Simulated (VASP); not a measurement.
```yaml
crystal:
  lattice:
    - [0.00000, 2.86616, 2.74484]
    - [2.74664, 0.00000, 2.74484]
    - [2.74664, 2.86616, 0.00000]
  atoms:
    - { symbol: Ge, position: [0.00000, 0.00000, 0.00000] }
    - { symbol: Ge, position: [0.24346, 0.25654, 0.25654] }
```

The base run (VASP): PBE GGA, plane waves, VASP's PBE PAW potentials (set 64). Run with 400 eV cut-off, 7×7×7 Γ-centred mesh, Gaussian smearing of 0.050 eV, potentials Ge_d.

One setting is varied; ΔE counts from the base run. The base run took about 30 core-seconds. Costs are core time on shared hosts, one run each; read them as rough ratios.

Pressures at a finite cut-off, here 400 eV, hold a Pulay part, which wasn't tested here.

| setting | cost over the base run | electronic steps | ΔE (meV/atom) | pressure (GPa) |
|---|---|---|---|---|
| PREC = Low | within a factor of 2 | 11 | -3.8 | 7.25 |
| PREC = Normal | within a factor of 2 | 11 | -0.2 | 7.03 |
| LASPH = .FALSE. | within a factor of 2 | 11 | -0.3 | 7.00 |
| base run | reference | 11 | 0.0 | 7.03 |
| PREC = Single | within a factor of 2 | 11 | -0.4 | 7.13 |
| ADDGRID = .TRUE. | within a factor of 2 | 11 | 0.0 | 7.03 |
| LREAL = Auto | within a factor of 2 | 11 | -0.4 | 7.03 |

Left out are runs that failed, have no time on record or changed the cell.

The compound is Ge in the diamond structure. The cell was not relaxed at this level, it is distorted from the ideal structure.
